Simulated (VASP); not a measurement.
Write the native input for VASP 6.6.1 that does the following.

| Item | Value |
| --- | --- |
| Task | work function |
| Functional | PBE |
| Potentials or basis | VASP PAW PBE potentials, release 64 (Si, I) |
| Cutoff | 700 eV |
| k mesh | 8 × 8 × 1 |
| Occupations | gaussian, width 0.03 eV |
| Spin | no spin polarisation |
| Dipole correction | yes |
| Further INCAR settings | ALGO = Normal; EDIFF = 1e-06 |

The structure of Si4I lies in POSCAR:

```
Si4I                                    
1.0
    3.8669407200      0.0000000000      0.0000000000
   -1.9334703100      3.3488689400      0.0000000000
    0.0000000000      0.0000000000     29.1813145400
  Si              I             
     8     2
Direct
     0.0000000000000000    0.0000000000000000    0.3247332926111784
     0.6666669999999968    0.3333330000000032    0.3511027741097477
     0.6666669999999968    0.3333330000000032    0.4323316406375802
     0.3333330000000032    0.6666669999999968    0.4594211853119863
     0.3333330000000032    0.6666669999999968    0.5405822546880142
     0.0000000000000000    0.0000000000000000    0.5676717993624203
     0.0000000000000000    0.0000000000000000    0.6488972258902524
     0.6666669999999968    0.3333330000000032    0.6752667073888218
     0.6666669999999968    0.3333330000000032    0.7597156995273125
     0.0000000000000000    0.0000000000000000    0.2402843004726875
```

The cell was built by a generator and needn't be a form met in nature.

One way to write it, as run:

INCAR

```
PREC = Accurate
ENCUT = 700
EDIFF = 1E-6
ISMEAR = 0
SIGMA = 0.03
LREAL = F
LASPH = T
NELM = 100
ALGO = Normal
ISIF = 2
LWAVE = F
LCHARG = T
LDIPOL = T
IDIPOL = 3
DIPOL = 0.5 0.5 0.500
GGA = PE
LVHAR = T
LVACPOTAV = T
KPAR = 4
```

KPOINTS

```
Automatic mesh
0
Gamma
  8 8 1
```

Potentials or basis: VASP PAW PBE potentials, release 64 (Si, I).

Command:

```sh
$ cat potpaw_PBE.64/Si/POTCAR potpaw_PBE.64/I/POTCAR > POTCAR
$ mpirun -np 4 vasp_std > vasp.out
```

Results of the run:

The largest force is 0.004 eV/Å and the band gap on the k mesh is 0.41 eV, indirect (least direct gap 1.08 eV). The ionisation potential of the upper face is 4.48 eV.

Caveat: spin-orbit coupling is left out, which moves the levels of the heavy elements.

It took 120 s on 4 MPI ranks on Intel(R) Xeon(R) Platinum 8488C (Sapphire Rapids), with other jobs on the host, peak memory 0.72 GiB a rank.
